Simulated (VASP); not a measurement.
An input for the unnamed code (written as the equivalent of a VASP run, and not itself run):

Unnamed-code input:
```yaml
crystal:
  lattice:
    - [0.0000000, 2.8362500, 2.8362500]
    - [2.8362500, 0.0000000, 2.8362500]
    - [2.8362500, 2.8362500, 0.0000000]
  atoms:
    - { symbol: K, position: [0.0000000, 0.0000000, 0.0000000] }
    - { symbol: H, position: [0.5000000, 0.5000000, 0.5000000] }
kpoints:
  mp_grid: { grid: [7, 7, 7] }
hamiltonian:
  xc: r2scan
  pseudopotentials: { kind: paw }
scf:
  occupations: { method: gaussian, width: 0.05 }
  max_iter: 100
relax:
  max_steps: 60
  f_tol: 0.01
  cell: {}
output: { forces: true, stress: true, eigenvalues: true }
```

Translate this input to VASP (INCAR, KPOINTS, POSCAR, choice of POTCAR).

Several could match; the one computed here: 
**KPOINTS**
```
Regular mesh
0
gamma
 7 7 7
```

**POSCAR**
```
KH
1
    0.0000000000     2.8362500000     2.8362500000
    2.8362500000     0.0000000000     2.8362500000
    2.8362500000     2.8362500000     0.0000000000
K H
1 1
Direct
  0.0000000000   0.0000000000   0.0000000000
  0.5000000000   0.5000000000   0.5000000000
```

### INCAR
```
! general
SYSTEM   =  KH
PREC     =  Accurate
ENCUT    =  400
LREAL    =  .FALSE.
LASPH    =  .TRUE.

! electronic loop
EDIFF    =  1E-6
NELM     =  100
ALGO     =  Normal
LMIXTAU  =  .TRUE.

! smearing
ISMEAR   =  0
SIGMA    =  0.05

! functional
METAGGA  =  R2SCAN

! ions
IBRION   =  2
NSW      =  60
ISIF     =  3
EDIFFG   =  -0.01

! output
LWAVE    =  .FALSE.
LCHARG   =  .FALSE.
```

POTCAR, in this order: K_sv H (PBE.64 set). Program: vasp_std.

Limits of the translation: each code has its own PAW files, so the cut-off isn't converted (ENCUT is set for VASP's; basis.ecutwfc is left out, and the unnamed code then takes the one that its files recommend); the unnamed code stops its SCF on the density residual and VASP on the energy change (EDIFF).

The structure comes from a computed database's KH entry (Fm-3m); how it stands against other phases isn't given here. This run relaxes it. Symmetry was kept, so distortions that lower it aren't found.
